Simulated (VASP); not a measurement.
Method: PBE GGA, VASP's PBE PAW potentials (set 64) (plane waves; VASP).

The input files of a VASP run:

**INCAR**
```
GGA  =  PE   # PBE
NELM  =  100
EDIFF  =  1E-6   # SCF stop (eV)
SIGMA  =  0.1   # width (eV)
LCHARG  =  .False.
LWAVE  =  .False.
IBRION  =  2   # conjugate gradients
ISIF  =  3   # ions, shape and volume
SYSTEM  =  TiN
ISMEAR  =  1   # Methfessel-Paxton
LASPH  =  .True.
ENCUT  =  520   # plane-wave cut-off (eV)
LREAL  =  .False.   # projection in real space or not
EDIFFG  =  -0.01   # ionic stop
PREC  =  Accurate
ALGO  =  Normal
LMAXMIX  =  4
NSW  =  60   # most ionic steps
```

POSCAR:
```
TiN
1
    0.0000000000     2.4948000000     2.4948000000
    2.4948000000     0.0000000000     2.4948000000
    2.4948000000     2.4948000000     0.0000000000
Ti N
1 1
Direct
  0.0000000000   0.0000000000   0.0000000000
  0.5000000000   0.5000000000   0.5000000000
```

**KPOINTS**
```
Automatic mesh
0
Gamma
11 11 11
0 0 0
```

POTCAR, in this order: Ti_sv N (PBE.64 set). Program: vasp_std.

What VASP printed:

### OUTCAR
```
 ion  position               nearest neighbor table
   1  0.000  0.000  0.000-
   2  0.500  0.500  0.500-
  LATTYP: Found a face centered cubic cell.
 ALAT       =     4.9896000000
 Subroutine PRICEL returns:
 Original cell was already a primitive cell.
 Subroutine GETGRP returns: Found 48 space group operations
The static configuration has the point symmetry O_h .
The dynamic configuration has the point symmetry O_h .
 Subroutine INISYM returns: Found 48 space group operations
 Subroutine IBZKPT returns following result:
 Found     56 irreducible k-points:

 Following reciprocal coordinates:
            Coordinates               Weight
  0.000000  0.000000  0.000000      1.000000
  0.090909  0.000000  0.000000      8.000000
  0.181818  0.000000  0.000000      8.000000
  0.272727  0.000000  0.000000      8.000000
  0.363636  0.000000  0.000000      8.000000
  0.454545  0.000000  0.000000      8.000000
  0.090909  0.090909  0.000000      6.000000
  0.181818  0.090909  0.000000     24.000000
  0.272727  0.090909  0.000000     24.000000
  0.363636  0.090909  0.000000     24.000000
  0.454545  0.090909  0.000000     24.000000
 -0.454545  0.090909  0.000000     24.000000
 -0.363636  0.090909  0.000000     24.000000
 -0.272727  0.090909  0.000000     24.000000
 -0.181818  0.090909  0.000000     24.000000
 -0.090909  0.090909  0.000000     12.000000
  0.181818  0.181818  0.000000      6.000000
  0.272727  0.181818  0.000000     24.000000
  0.363636  0.181818  0.000000     24.000000
  0.454545  0.181818  0.000000     24.000000
 -0.454545  0.181818  0.000000     24.000000
 -0.363636  0.181818  0.000000     24.000000
 -0.272727  0.181818  0.000000     24.000000
 -0.181818  0.181818  0.000000     12.000000
...
```

OSZICAR:
```
...
DAV:   3    -0.223671472492E+02   -0.15730E+02   -0.15309E+02  1916   0.119E+02
DAV:   4    -0.229541597742E+02   -0.58701E+00   -0.56963E+00  1812   0.214E+01
DAV:   5    -0.229794789885E+02   -0.25319E-01   -0.25162E-01  1816   0.401E+00    0.139E+01
DAV:   6    -0.191366592911E+02    0.38428E+01   -0.62174E+01  2144   0.623E+01    0.131E+01
DAV:   7    -0.174255581792E+02    0.17111E+01   -0.26184E+01  2040   0.388E+01    0.419E+00
DAV:   8    -0.181428051951E+02   -0.71725E+00   -0.12294E+00  2040   0.103E+01    0.637E+00
DAV:   9    -0.169642757654E+02    0.11785E+01   -0.47353E+00  2032   0.222E+01    0.568E-01
DAV:  10    -0.169728131069E+02   -0.85373E-02   -0.10531E-01  1612   0.288E+00    0.470E-01
DAV:  11    -0.169717594104E+02    0.10537E-02   -0.22659E-02  1996   0.153E+00    0.220E-01
DAV:  12    -0.169712131568E+02    0.54625E-03   -0.48099E-03  1816   0.428E-01    0.439E-02
DAV:  13    -0.169711881955E+02    0.24961E-04   -0.35290E-04  1884   0.188E-01    0.136E-02
DAV:  14    -0.169711881314E+02    0.64033E-07   -0.17201E-05  1692   0.392E-02    0.114E-02
DAV:  15    -0.169711847129E+02    0.34186E-05   -0.31605E-05  1948   0.646E-02    0.497E-03
DAV:  16    -0.169711842158E+02    0.49707E-06   -0.85857E-07  1012   0.109E-02
   1 F= -.16971184E+02 E0= -.16970725E+02  d E =-.169712E+02
       N       E                     dE             d eps       ncg     rms          rms(c)
DAV:   1    -0.979480924288E+02   -0.80977E+02   -0.22665E+03  1348   0.622E+02    0.851E+01
DAV:   2    -0.291692009177E+02    0.68779E+02   -0.11694E+02  1352   0.284E+02    0.318E+01
DAV:   3    -0.171064650716E+02    0.12063E+02   -0.81702E+01  1852   0.135E+02    0.181E+01
DAV:   4    -0.201412953165E+02   -0.30348E+01   -0.25467E+01  1508   0.926E+01    0.122E+01
DAV:   5    -0.185946959505E+02    0.15466E+01   -0.26239E+00  1796   0.301E+01    0.617E+00
DAV:   6    -0.182241508758E+02    0.37055E+00   -0.53423E+00  1640   0.372E+01    0.358E+00
DAV:   7    -0.182811485947E+02   -0.56998E-01   -0.29120E-01  1632   0.779E+00    0.175E+00
DAV:   8    -0.183263687607E+02   -0.45220E-01   -0.20617E-01  1640   0.565E+00    0.889E-01
DAV:   9    -0.183210576465E+02    0.53111E-02   -0.37720E-02  1968   0.178E+00    0.188E-01
DAV:  10    -0.183214607641E+02   -0.40312E-03   -0.14982E-03  1588   0.384E-01    0.153E-01
DAV:  11    -0.183212518179E+02    0.20895E-03   -0.87677E-04  1996   0.396E-01    0.654E-02
DAV:  12    -0.183212313098E+02    0.20508E-04   -0.29774E-04  1520   0.276E-01    0.655E-03
DAV:  13    -0.183212333738E+02   -0.20640E-05   -0.18811E-05  1884   0.532E-02    0.962E-03
DAV:  14    -0.183212328178E+02    0.55598E-06   -0.94028E-07   816   0.125E-02
   2 F= -.18321233E+02 E0= -.18321002E+02  d E =-.135005E+01
       N       E                     dE             d eps       ncg     rms          rms(c)
DAV:   1    -0.327089960113E+02   -0.14388E+02   -0.32952E+02  1636   0.343E+02    0.417E+01
DAV:   2    -0.232935977423E+02    0.94154E+01   -0.16545E+02  1628   0.165E+02    0.139E+01
DAV:   3    -0.190213302572E+02    0.42723E+01   -0.15886E+01  1640   0.501E+01    0.522E+00
DAV:   4    -0.193002850706E+02   -0.27895E+00   -0.29074E+00  1696   0.147E+01    0.251E+00
DAV:   5    -0.198183280781E+02   -0.51804E+00   -0.26379E+00  1896   0.169E+01    0.430E+00
DAV:   6    -0.196135990915E+02    0.20473E+00   -0.13017E+00  1684   0.141E+01    0.110E+00
DAV:   7    -0.196675879607E+02   -0.53989E-01   -0.14875E-01  1756   0.480E+00    0.144E+00
DAV:   8    -0.196395987144E+02    0.27989E-01   -0.19170E-01  1732   0.564E+00    0.382E-01
DAV:   9    -0.196397836392E+02   -0.18492E-03   -0.57565E-03  1428   0.948E-01    0.223E-01
DAV:  10    -0.196395582255E+02    0.22541E-03   -0.14546E-03  1804   0.406E-01    0.783E-02
DAV:  11    -0.196395808933E+02   -0.22668E-04   -0.14922E-04  1520   0.135E-01    0.255E-02
DAV:  12    -0.196395770847E+02    0.38085E-05   -0.18824E-05  1784   0.506E-02    0.101E-02
DAV:  13    -0.196395770779E+02    0.68114E-08   -0.67747E-06  1540   0.317E-02
   3 F= -.19639577E+02 E0= -.19639073E+02  d E =-.266839E+01
       N       E                     dE             d eps       ncg     rms          rms(c)
DAV:   1    -0.196714151364E+02   -0.31838E-01   -0.69796E-01  1352   0.135E+01    0.158E+00
DAV:   2    -0.196468180921E+02    0.24597E-01   -0.98190E-02  1436   0.518E+00    0.452E-01
DAV:   3    -0.196436771064E+02    0.31410E-02   -0.18856E-02  1692   0.133E+00    0.173E-01
DAV:   4    -0.196436988068E+02   -0.21700E-04   -0.58594E-03  1444   0.927E-01    0.109E-01
DAV:   5    -0.196440777412E+02   -0.37893E-03   -0.73676E-04  1944   0.296E-01    0.625E-02
DAV:   6    -0.196442024582E+02   -0.12472E-03   -0.16941E-04  1544   0.113E-01    0.681E-02
DAV:   7    -0.196443899377E+02   -0.18748E-03   -0.32104E-04  2080   0.171E-01    0.662E-03
DAV:   8    -0.196443926808E+02   -0.27431E-05   -0.28248E-05  1600   0.439E-02    0.501E-03
DAV:   9    -0.196443929275E+02   -0.24674E-06   -0.10631E-06  1072   0.952E-03
   4 F= -.19644393E+02 E0= -.19643893E+02  d E =-.267321E+01
       N       E                     dE             d eps       ncg     rms          rms(c)
DAV:   1    -0.196614487853E+02   -0.17056E-01   -0.44643E-01  1352   0.109E+01    0.127E+00
DAV:   2    -0.196457791294E+02    0.15670E-01   -0.62600E-02  1436   0.415E+00    0.361E-01
DAV:   3    -0.196437974361E+02    0.19817E-02   -0.11992E-02  1676   0.107E+00    0.136E-01
DAV:   4    -0.196438392455E+02   -0.41809E-04   -0.37243E-03  1444   0.738E-01    0.874E-02
DAV:   5    -0.196440870851E+02   -0.24784E-03   -0.47097E-04  1968   0.235E-01    0.518E-02
DAV:   6    -0.196441593442E+02   -0.72259E-04   -0.86824E-05  1548   0.826E-02    0.549E-02
DAV:   7    -0.196442958434E+02   -0.13650E-03   -0.22927E-04  2084   0.140E-01    0.640E-03
DAV:   8    -0.196442975651E+02   -0.17217E-05   -0.21249E-05  1568   0.383E-02    0.462E-03
DAV:   9    -0.196442979607E+02   -0.39554E-06   -0.10130E-06   992   0.900E-03
   5 F= -.19644298E+02 E0= -.19643802E+02  d E =-.267311E+01
       N       E                     dE             d eps       ncg     rms          rms(c)
DAV:   1    -0.196654881849E+02   -0.21191E-01   -0.54976E-01  1352   0.121E+01    0.141E+00
DAV:   2    -0.196462039007E+02    0.19284E-01   -0.82737E-02  1460   0.470E+00    0.404E-01
DAV:   3    -0.196436331792E+02    0.25707E-02   -0.15665E-02  1680   0.123E+00    0.155E-01
DAV:   4    -0.196436580000E+02   -0.24821E-04   -0.45768E-03  1440   0.814E-01    0.937E-02
DAV:   5    -0.196439631526E+02   -0.30515E-03   -0.57302E-04  2016   0.247E-01    0.577E-02
DAV:   6    -0.196440311973E+02   -0.68045E-04   -0.75855E-05  1516   0.749E-02    0.559E-02
DAV:   7    -0.196441925517E+02   -0.16135E-03   -0.27527E-04  1916   0.141E-01    0.846E-03
DAV:   8    -0.196441950588E+02   -0.25071E-05   -0.46739E-05  1644   0.523E-02    0.797E-03
DAV:   9    -0.196441961620E+02   -0.11032E-05   -0.27224E-06  1424   0.147E-02    0.520E-03
DAV:  10    -0.196441960207E+02    0.14131E-06   -0.10744E-06   704   0.111E-02
   6 F= -.19644196E+02 E0= -.19643695E+02  d E =0.101940E-03
       N       E                     dE             d eps       ncg     rms          rms(c)
DAV:   1    -0.196504394059E+02   -0.62432E-02   -0.14591E-01  1352   0.621E+00    0.725E-01
DAV:   2    -0.196452949287E+02    0.51445E-02   -0.20837E-02  1436   0.238E+00    0.207E-01
DAV:   3    -0.196446320205E+02    0.66291E-03   -0.39877E-03  1688   0.617E-01    0.795E-02
DAV:   4    -0.196446408013E+02   -0.87807E-05   -0.12372E-03  1444   0.424E-01    0.495E-02
DAV:   5    -0.196447223482E+02   -0.81547E-04   -0.15493E-04  1952   0.135E-01    0.291E-02
DAV:   6    -0.196447474462E+02   -0.25098E-04   -0.32753E-05  1576   0.490E-02    0.310E-02
DAV:   7    -0.196447915634E+02   -0.44117E-04   -0.73047E-05  2052   0.800E-02    0.436E-03
DAV:   8    -0.196447920665E+02   -0.50312E-06   -0.70049E-06  1476   0.228E-02
   7 F= -.19644792E+02 E0= -.19644294E+02  d E =-.494106E-03
```

**OUTCAR**
```
------------------------ aborting loop because EDIFF is reached ----------------------------------------
  FORCE on cell =-STRESS in cart. coord.  units (eV):
  Direction    XX          YY          ZZ          XY          YZ          ZX
  --------------------------------------------------------------------------------------
  Total       -0.0092850     -0.0092850     -0.0092850      0.0000000     -0.0000000      0.0000000
  in kB       -0.7754762     -0.7754762     -0.7754762      0.0000000     -0.0000000      0.0000000
  external PRESSURE =      -0.7754762 kB  Pullay stress =       0.0000000 kB
  volume of cell :       19.18
      direct lattice vectors                 reciprocal lattice vectors
     0.000000000  2.124698181  2.124698181    -0.235327542  0.235327542  0.235327542
     2.124698181  0.000000000  2.124698181     0.235327542 -0.235327542  0.235327542
     2.124698181  2.124698181  0.000000000     0.235327542  0.235327542 -0.235327542
 POSITION                                       TOTAL-FORCE (eV/Angst)
 -----------------------------------------------------------------------------------
      0.00000      0.00000      0.00000        -0.000000      0.000000     -0.000000
      2.12470      2.12470      2.12470         0.000000     -0.000000      0.000000
 -----------------------------------------------------------------------------------
    total drift:                                0.000000      0.000000      0.000000
  FREE ENERGIE OF THE ION-ELECTRON SYSTEM (eV)
  ---------------------------------------------------
  free  energy   TOTEN  =       -19.6447920665 eV

  energy  without entropy=      -19.6432965026  energy(sigma->0) =      -19.64429355

 reached required accuracy - stopping structural energy minimisation
```
(Selected blocks of OUTCAR.)

**CONTCAR**
```
TiN
   1.00000000000000
     0.0000000000000000    2.1246981811560146    2.1246981811560146
     2.1246981811560146    0.0000000000000000    2.1246981811560146
     2.1246981811560146    2.1246981811560146    0.0000000000000000
  Ti              N
     1     1
Direct
     0.0000000000000000    0.0000000000000000    0.0000000000000000
     0.5000000000000000    0.5000000000000000    0.5000000000000000
```

OUTCAR:
```
 val. band max:       11.3852831308   @ k =  -0.1818   0.0909   0.0000

 cond. band min:      11.4141497963   @ k =   0.1818   0.0000   0.0000


 Fermi energy:        11.3953622080

 k-point     1 :       0.0000    0.0000    0.0000
  band No.  band energies     occupation
      1     -46.5046      2.00000
      2     -22.4884      2.00000
      3     -22.4884      2.00000
      4     -22.4884      2.00000
      5      -5.6926      2.00000
      6       9.3400      2.00000
      7       9.3400      2.00000
      8       9.3400      2.00000
      9      10.7647      2.00000
     10      10.7647      2.00000
     11      10.7647      2.00000
     12      11.9462     -0.00000

 k-point     2 :       0.0909    0.0000    0.0000
  band No.  band energies     occupation
      1     -46.4972      2.00000
      2     -22.5408      2.00000
      3     -22.4928      2.00000
      4     -22.4928      2.00000
      5      -5.5343      2.00000
      6       8.5065      2.00000
      7       8.7269      2.00000
      8       8.7269      2.00000
      9      10.9776      2.00000
     10      10.9776      2.00000
     11      11.1571      2.00384
     12      12.6116     -0.00000

 k-point     3 :       0.1818    0.0000    0.0000
  band No.  band energies     occupation
      1     -46.4772      2.00000
      2     -22.6791      2.00000
      3     -22.5045      2.00000
      4     -22.5045      2.00000
      5      -5.0914      2.00000
      6       7.0121      2.00000
      7       7.7391      2.00000
      8       7.7391      2.00000
      9      11.4141      0.68815
     10      11.4141      0.68815
     11      11.6628     -0.00102
     12      13.9057      0.00000

 k-point     4 :       0.2727    0.0000    0.0000
  band No.  band energies     occupation
      1     -46.4509      2.00000
      2     -22.8557      2.00000
      3     -22.5198      2.00000
      4     -22.5198      2.00000
      5      -4.4572      2.00000
      6       5.4838      2.00000
...
```

Energy and stress use the plane-wave basis of the starting cell.

The structure was generated: TiN was put into the rock salt type (Fm-3m), which need not be its known phase. This run relaxes it. Symmetry was kept, so distortions that lower it aren't found. The electron count is odd and the run is not spin-polarised, which forces a metal.
